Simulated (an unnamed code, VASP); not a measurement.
# Cross-check of PtS2 between VASP and the unnamed code, part 2 of 3

Wanted: the spread between two codes on one cell, functional and k mesh. The cell is taken from a series of runs on this material, whose earlier steps may have relaxed, scaled, displaced or heated it; both programs get it as it stands.

VASP 6.6.1 and the unnamed code.

So far: Starting point; VASP: zone-centre phonons, PBEsol, pair 1.

## 3. The unnamed code: zone-centre phonons, PBEsol, pair 1

Level of this step: the unnamed code beside VASP: Kohn-Sham DFT, plane waves, PBEsol (unnamed code).

The unnamed code runs on its PAW soft_1 files.

The same cell, functional and mesh now go to the unnamed code, which takes its cutoff from its data sets.

input.yaml reads:

```yaml
crystal:
  lattice:
    - [3.5004901983, 0.0, 0.0]
    - [-1.7502450992, 3.0621347853, 0.0]
    - [0.0, 0.0, 29.504]
  atoms:
    - { symbol: Pt, position: [0.0, 0.0, 0.3389370933] }
    - { symbol: S, position: [0.3322278374, 0.6644556748, 0.3805322136] }
    - { symbol: S, position: [0.6677721626, 0.3355443252, 0.297341973] }
  periodic: [true, true, false]
kpoints:
  mp_grid: { grid: [9, 9, 1] }
hamiltonian:
  xc: pbesol
  pseudopotentials: { kind: paw, paw: { folder: soft_1 }, xc_functional: pbe }
scf:
  occupations: { method: fixed }
output:
  eigenvalues: true
phonons:
  method: dfpt
```

Run with:

```sh
> dft run input.yaml --threads 4 --pin off --max-ram 16384MiB --backend cpu --events-out ev --progress --plain --runs-dir out
```

Numbers of over 12 decimals in the logs are rounded to 6 here.

Log:

```text
Warning: crystal.symmetry: narrowed to the stabiliser of the run's FFT grids — unitary ops 4 → 2. A phonons.method: dfpt run fills in the rows of the dynamical matrix that it does not solve by its symmetry operations, which is exact only for operations that map its FFT grids onto themselves: filled in by any other, the frequencies could depend on the order in which like atoms are typed, or, by more than the grids' own error, on where the crystal sits among the grids' points. Excluded: 2 operations. The run can therefore solve more perturbations, solve them on more k-points, or both, and cost more. [rest of the remark cut]
Engine: dft, aarch64-unknown-linux-gnu
Pseudopotentials: kind: paw
Pseudopotential: Pt, paw, valence charge 18, recommended cutoff 420 eV (normal), soft_1/Pt.paw
Pseudopotential: S, paw, valence charge 6, recommended cutoff 420 eV (normal), soft_1/S.paw
Functional definition: PBEsol
  exchange = pbesol_x
  correlation = pbesol_c
Crystal: 3 atoms, lattice volume = 316.253 Å³
Basis set: ecut = 420 eV, 6145 PW (Γ), exchange–correlation on 48×48×400 points (8 copies of the dense FFT grid, shifted against one another)
Bands: 19, of which v1, the nominal top of the filled ones, is band 15 counted from 1 (14 counted from 0)
Symmetry: 4 space group operations
k-points: 25 of 81 (irreducible under 2 space group operations, time reversal used)
Non-local potential: Pt, projectors of the file, l = 0: 3, l = 1: 2, l = 2: 2, l = 3: 1
Non-local potential: S, projectors of the file, l = 0: 2, l = 1: 2, l = 2: 1
PAW form: soft (Blöchl's): semilocal exchange-correlation on the pseudo side does not see the compensation charge
PAW frozen core: Pt, regenerated for the run's functional, and the local potential with it (the file was generated under x = pbe(κ = 0.804, μ = 0.219515), c = pbe(β = 0.066725))
PAW frozen core: S, regenerated for the run's functional, and the local potential with it (the file was generated under x = pbe(κ = 0.804, μ = 0.219515), c = pbe(β = 0.066725))
PAW one-centre angular grid: Pt, 590 points (default); XC on 64 Gauss nodes
PAW one-centre angular grid: S, 110 points (default); XC on 64 Gauss nodes
Initial density: superposition of atomic densities (neutral atoms: chi_scale 0, normalization atom)
Initial wavefunctions: pseudopotential atomic-orbital guess
Functional: x = pbesol(κ = 0.804, μ = 0.123457), c = pbesol(β = 0.046)
SCF iter   1: F=—  HF=-14157.724118 eV  |F-HF|=—  |Δ(HF+E_count)|=         —  Δρ=4.21e-2  dr2=6.60e0  ethr=3.10e-3  ⟨swp⟩=7.8  Hψ=3112  notcnv=0  defer=49
preconditioner: auto → none  [insulator: Δε(μ)=1.788 eV  Ē_g=9.403 eV  n_scr=16 (ndim 8)  ℏωp=9.8 eV  f_vac=0.785  ε∞_Penn≈2.1]
SCF iter   2: F=—  HF=-14158.599384 eV  |F-HF|=—  |Δ(HF+E_count)|=   8.75e-1  Δρ=4.08e-2  dr2=1.06e1  ethr=3.10e-3  ⟨swp⟩=5.9  Hψ=1864  notcnv=0  defer=50
SCF iter   3: F=—  HF=-14156.458634 eV  |F-HF|=—  |Δ(HF+E_count)|=    2.14e0  Δρ=1.14e-2  dr2=3.88e-1  ethr=3.10e-3  ⟨swp⟩=4.9  Hψ=1595  notcnv=0  defer=50
SCF iter   4: F=—  HF=-14156.384147 eV  |F-HF|=—  |Δ(HF+E_count)|=   7.45e-2  Δρ=2.61e-3  dr2=2.22e-2  ethr=1.29e-3  ⟨swp⟩=3.7  Hψ=1156  notcnv=0  defer=50
SCF iter   5: F=—  HF=-14156.378981 eV  |F-HF|=—  |Δ(HF+E_count)|=   5.17e-3  Δρ=4.84e-4  dr2=9.43e-4  ethr=7.39e-5  ⟨swp⟩=3.9  Hψ=1139  notcnv=0  defer=50
SCF iter   6: F=—  HF=-14156.378853 eV  |F-HF|=—  |Δ(HF+E_count)|=   1.28e-4  Δρ=1.38e-4  dr2=1.51e-4  ethr=3.14e-6  ⟨swp⟩=3.5  Hψ=1187  notcnv=0  defer=50
SCF iter   7: F=—  HF=-14156.378815 eV  |F-HF|=—  |Δ(HF+E_count)|=   3.79e-5  Δρ=3.68e-5  dr2=5.19e-6  ethr=5.04e-7  ⟨swp⟩=3.0  Hψ=840  notcnv=0  defer=50
SCF iter   8: F=—  HF=-14156.378824 eV  |F-HF|=—  |Δ(HF+E_count)|=   8.39e-6  Δρ=6.86e-6  dr2=1.51e-7  ethr=1.73e-8  ⟨swp⟩=3.4  Hψ=1141  notcnv=0  defer=50
SCF iter   9: F=—  HF=-14156.378784 eV  |F-HF|=—  |Δ(HF+E_count)|=   4.01e-5  Δρ=2.50e-6  dr2=2.36e-8  ethr=5.02e-10  ⟨swp⟩=3.7  Hψ=1067  notcnv=0  defer=50
SCF iter  10: F=—  HF=-14156.378784 eV  |F-HF|=—  |Δ(HF+E_count)|=   3.42e-9  Δρ=5.48e-7  dr2=1.49e-9  ethr=7.88e-11  ⟨swp⟩=3.3  Hψ=988  notcnv=0  defer=50
SCF iter  11: F=-14156.378784 eV  HF=-14156.378784 eV  |F-HF|=4.73e-11  |Δ(HF+E_count)|=  3.27e-10  Δρ=9.70e-8  dr2=3.90e-11  ethr=1.00e-12  ⟨swp⟩=25.9  Hψ=6903  notcnv=0
SCF 1 converged in 11 iterations: F = -14156.378784 eV  dr2 = 3.90e-11
  greatest PAW one-centre occupation: 1.000 electrons in one spin orbital (limit 2), on the Pt atom at site 0 (counted from 0), in its partial waves of l = 0
DFPT response loops at Γ: preconditioner auto → none (the input reference at scf.mixing.eps_inf says where Resta's filter doesn't serve); β = 0.50; Broyden in place of MSR1
SCF converged after 11 iterations
Free energy (F): -14156.378784 eV
Harris-Foulkes:  -14156.378784 eV  (|F-HF|=4.73e-11)
Internal energy: -14156.378784 eV  (E = F + TS)
E sigma→0 (E₀):  -14156.378784 eV
Fermi energy:    -6.370893 eV
--- Per-component energies (eV) ---
  E_band       = -811.187228
  E_kinetic    = 806.339114
  E_local      = -50351.681162  (includes V_loc(G=0)·N_el)
  E_nonlocal   = 275.658471
  E_hartree    = 24616.593670
  E_xc         = -406.551048
  E_vxc        = -435.408815  (∫ρ·V_xc dr)
  E_paw        = -10530.078962  (= ΣΔE_a)
  E_vpaw       = -339.283891  (= ΣTr[D̂ρ^β])
  E_aug_tail   = 0.001109  (compensation charges beyond the density's cutoff)
  E_ewald      = 21432.929094
  E_core_change = 0.410930  (= ΣΔE_core)
  E_smearing   = -0.000000  (= −TS)
  E_closure    = 0.000000  (closes the sum)
  Σ components = -14156.378784   (vs F -14156.378784, Δ=0.00e0)
--- Band table (eV; the first three rows and the last of 25) ---
  k-point 0: bands = [... 11 lower, -7.1753, -7.0987, -6.6358, -6.5640, -3.0105, -3.0097, -0.8292, -0.6384]
  k-point 1: bands = [... 11 lower, -7.7905, -6.8639, -6.5006, -6.3936, -3.7526, -3.2173, -0.4813, -0.2667]
  k-point 2: bands = [... 11 lower, -8.3920, -6.6368, -6.6034, -6.4955, -4.5585, -3.4663, 0.0457, 0.3084]
  k-point 24: bands = [... 11 lower, -8.4124, -7.9873, -7.5016, -6.4509, -4.4619, -3.6713, 0.4631, 1.0921]
--- Phonons (Γ-DFPT): 9 representative perturbations + reference, on 25 of 81 k-points (Σ response iterations 47) ---
  ASR residual: 2.670e-4 → 0.000e0 eV/Å²; symmetrization residual: 7.027e-6 eV/Å²
  The last average, over the group as it would stand without the narrowing to the FFT grids, took up to 4.600e-6 eV/Å² of the zone centre's force constants
  ASR residual per site (eV/Å²): 2.67e-4 4.68e-5 5.06e-5
  Γ frequencies (cm⁻¹): 0.00 0.00 0.00 299.93 301.72 322.08 325.33 325.72 337.40
  non-analytic LO–TO correction: not included (Born effective charges unavailable; polar crystals: no LO–TO splitting at Γ)
```

It took 44 s on 4 threads of Arm Neoverse V2, shared host; peak memory 0.94 GiB.

In the SCF lines HF is the Harris–Foulkes energy and dr2 the Hartree energy of the density residual, in eV; the loop may stop once dr2 is under the threshold and the program's other checks hold. Hψ counts applications of the Hamiltonian.

## 4. Side by side

Known differences besides the potentials themselves: fixed occupations in the unnamed code, narrow Gaussian smearing in VASP; the unnamed code cuts the interaction across the vacuum, VASP repeats the sheet without a dipole correction; the data sets hold 30 valence electrons in the unnamed code (on its PAW soft_1 files) and 22 in VASP; the cutoff is 420 eV in the unnamed code and 500 eV in VASP; the unnamed code makes its cores anew for this functional, VASP keeps those of its PBE data sets. Total energies have different zeros and are not compared.

Both answers:

| quantity | unnamed code | VASP | difference |
| --- | --- | --- | --- |
| optical mode 1 (cm⁻¹) | 299.9 | 299.3 | +0.20 % |
| optical mode 2 (cm⁻¹) | 301.7 | 301.2 | +0.18 % |
| optical mode 3 (cm⁻¹) | 322.1 | 322.4 | -0.11 % |
| optical mode 4 (cm⁻¹) | 325.3 | 325.6 | -0.08 % |
| optical mode 5 (cm⁻¹) | 325.7 | 326.6 | -0.28 % |
| optical mode 6 (cm⁻¹) | 337.4 | 337.7 | -0.09 % |

Modes are paired by rising frequency, not by their patterns, so a pair may set unlike modes beside each other; they are those without the splitting of longitudinal modes. Where the cell holds vacuum, a pressure given here is an average over it and none of the material.

## 5. The unnamed code: zone-centre phonons, PBEsol, pair 2

Second derivatives magnify differences that forces hide, and they need a tight electronic threshold.

The cell is taken from a series of runs on this material, whose earlier steps may have relaxed, scaled, displaced or heated it; both programs get it as it stands.

input.yaml, the sections that differ from step 3:

```yaml
crystal:
  lattice:
    - [3.5358486852, 0.0, 0.0]
    - [-1.7679243426, 3.0315134374, 0.0]
    - [0.0, 0.0, 29.504]
  atoms:
    - { symbol: Pt, position: [0.0, 0.0, 0.3389370933] }
    - { symbol: S, position: [0.3344517858, 0.6689035715, 0.3805321802] }
    - { symbol: S, position: [0.6655482142, 0.3310964285, 0.2973420064] }
  periodic: [true, true, false]
# kpoints, hamiltonian, scf, output, phonons: as in step 3
```

Log:

```text
[...]
Crystal: 3 atoms, lattice volume = 316.253 Å³
Basis set: ecut = 420 eV, 6145 PW (Γ), exchange–correlation on 48×48×400 points (8 copies of the dense FFT grid, shifted against one another)
Bands: 19, of which v1, the nominal top of the filled ones, is band 15 counted from 1 (14 counted from 0)
Symmetry: 4 space group operations
[...]
k-point 2: bands = [... 11 lower, -8.3508, -6.6636, -6.6409, -6.4381, -4.5377, -3.4743, 0.0354, 0.3199]
  k-point 24: bands = [... 11 lower, -8.5019, -7.9413, -7.5093, -6.4567, -4.4358, -3.7455, 0.5507, 1.0974]
[...]
ASR residual: 3.645e-4 → 0.000e0 eV/Å²; symmetrization residual: 8.410e-6 eV/Å²
[...]
ASR residual per site (eV/Å²): 3.65e-4 3.68e-5 4.37e-5
  Γ frequencies (cm⁻¹): 0.00 0.00 0.00 299.89 301.76 322.09 325.15 325.90 337.40
[...]
[key lines of the parts left out:]
SCF converged after 11 iterations
Free energy (F): -14156.378785 eV
Fermi energy:    -6.365492 eV
```

It took 44 s on 4 threads of Arm Neoverse V2, shared host; peak memory 0.95 GiB.

## 6. VASP: zone-centre phonons, PBEsol, pair 2

The same cell, functional and mesh now go to VASP, with its own data sets.

INCAR reads:

```
SYSTEM = PtS2
PREC = Accurate
ENCUT = 500
EDIFF = 1E-08
NELM = 120
ISMEAR = 0
SIGMA = 0.01
LREAL = .FALSE.
ALGO = Normal
GGA = PS
NBANDS = 17
LASPH = .TRUE.
LORBIT = 11
LWAVE = .FALSE.
LCHARG = .FALSE.
ISIF = 2
IBRION = 8
GGA_COMPAT = .FALSE.
EFERMI = MIDGAP
NELMDL = -8
KPAR = 2
```

POSCAR reads:

```
PtS2
1.0
    3.5358486852      0.0000000000      0.0000000000
   -1.7679243426      3.0315134374      0.0000000000
    0.0000000000      0.0000000000     29.5040000000
Pt S
1 2
Direct
    0.0000000000      0.0000000000      0.3389370933
    0.3344517858      0.6689035715      0.3805321802
    0.6655482142      0.3310964285      0.2973420064
```

KPOINTS reads:

```
Automatic mesh
0
Gamma
9 9 1
0 0 0
```

PAW data sets: Pt and S (PBE family, release 64).

Run with:

```sh
> mpirun -np 2 vasp_std
```

Log:

```text
[banner, memory and clock lines left out]
running    2 mpi-ranks, on    1 nodes
[...]
[... a notice as in an earlier step ...]

 LDA part: xc-table for (Slater+PW92), standard interpolation
 POSCAR, INCAR and KPOINTS ok, starting setup
[...]
entering main loop
       N       E                     dE             d eps       ncg     rms          rms(c)
DAV:   1     0.176079519534E+03    0.17608E+03   -0.69635E+03   850   0.890E+02
DAV:   2     0.162386066376E+01   -0.17446E+03   -0.16411E+03  1421   0.166E+02
DAV:   3    -0.179558779288E+02   -0.19580E+02   -0.19396E+02  1101   0.710E+01
DAV:   4    -0.183088078910E+02   -0.35293E+00   -0.35228E+00  1188   0.114E+01
[...]
DAV:  35    -0.169365179983E+02   -0.43977E-07   -0.13089E-10   846   0.537E-05    0.343E-05
DAV:  36    -0.169365180161E+02   -0.17780E-07    0.12464E-10   873   0.293E-05    0.133E-05
DAV:  37    -0.169365180248E+02   -0.86807E-08    0.14816E-10   835   0.238E-05
   1 F= -.16936518E+02 E0= -.16936518E+02  d E =0.000000E+00
[...]
RMM:  12    -0.968752640788E-01   -0.46678E-07   -0.60228E-09  1618   0.170E-05    0.513E-06
RMM:  13    -0.968752924367E-01   -0.28358E-07    0.39216E-08  1513   0.179E-05    0.127E-06
RMM:  14    -0.968752936596E-01   -0.12229E-08    0.45605E-08  1517   0.112E-05    0.900E-07
 first order change of Fermi-energy   0.57031E+00
 force on displaced ion       2 direction 2 :  -0.000 -10.057  -0.033
 Linear response progress:
  Degree of freedom:   6/  6
       N       E                     dE             d eps       ncg     rms          rms(c)
RMM:   1    -0.146154805393E+00   -0.14615E+00   -0.22179E-03  2012   0.199E+00
RMM:   2    -0.142850788429E+00    0.33040E-02   -0.27713E-03  1411   0.336E-01    0.257E-01
RMM:   3    -0.142625990148E+00    0.22480E-03   -0.29061E-04  1511   0.905E-02    0.154E-01
RMM:   4    -0.142576127002E+00    0.49863E-04   -0.15429E-04  1532   0.678E-02    0.373E-02
[...]
RMM:  17    -0.142626333567E+00   -0.23489E-07   -0.12307E-07  1639   0.353E-05    0.472E-06
RMM:  18    -0.142626355847E+00   -0.22280E-07   -0.54973E-08  1602   0.332E-05    0.188E-06
RMM:  19    -0.142626357340E+00   -0.14931E-08   -0.24585E-08  1514   0.176E-05    0.180E-06
 first order change of Fermi-energy  -0.26282E+00
 force on displaced ion       2 direction 3 :   0.000  -0.027 -11.457
 Linear response finished
```

Parts of OUTCAR (step 6):

```text
  Total        0.0412284      0.4722241     -0.0844299      0.0000000     -0.0004018      0.0000000
  in kB        0.2088687      2.3923495     -0.4277329      0.0000000     -0.0020357      0.0000000
  external PRESSURE =       0.7244951 kB  Pullay stress =       0.0000000 kB

 POSITION                                       TOTAL-FORCE (eV/Angst)
 -----------------------------------------------------------------------------------
      0.00000      0.00000     10.00000         0.000000      0.000000      0.000000
      0.00000      2.02779     11.22722         0.000000     -0.000140     -0.022309
      1.76792      1.00372      8.77278        -0.000000      0.000140      0.022309
 -----------------------------------------------------------------------------------
    total drift:                                0.000000      0.000000     -0.000017

[... 1 part as in an earlier step ...]

[... 1 further part left out ...]
```

## 7. Differences

What differs besides the data sets and the points named for the pairs above, as far as they apply: the data sets hold 30 valence electrons in the unnamed code (on its PAW soft_1 files) and 22 in VASP. Total energies have different zeros and are not compared.

Both answers:

| quantity | unnamed code | VASP | difference |
| --- | --- | --- | --- |
| optical mode 1 (cm⁻¹) | 299.9 | 299.3 | +0.19 % |
| optical mode 2 (cm⁻¹) | 301.8 | 301.2 | +0.17 % |
| optical mode 3 (cm⁻¹) | 322.1 | 322.3 | -0.08 % |
| optical mode 4 (cm⁻¹) | 325.1 | 325.5 | -0.12 % |
| optical mode 5 (cm⁻¹) | 325.9 | 326.8 | -0.27 % |
| optical mode 6 (cm⁻¹) | 337.4 | 337.7 | -0.08 % |

Modes are paired by rising frequency, not by their patterns, so a pair may set unlike modes beside each other; they are those without the splitting of longitudinal modes. Where the cell holds vacuum, a pressure given here is an average over it and none of the material.

(Continued in part 3 of 3.)

[Lines on the potential files, build, host, timing and source positions are cut from VASP's logs without a mark.]

[Logs are printed without paths, hosts, clocks, repeated set-up lines and the standing remarks that a program may print on its own settings, such as how far it seeks lower states.]

[Hosts, paths, dates, database ids (printed as entryN), source tags and the programs' standing remarks are cut or masked in the printed files.]

[VASP runs that did not converge can be left out without a line of their own.]
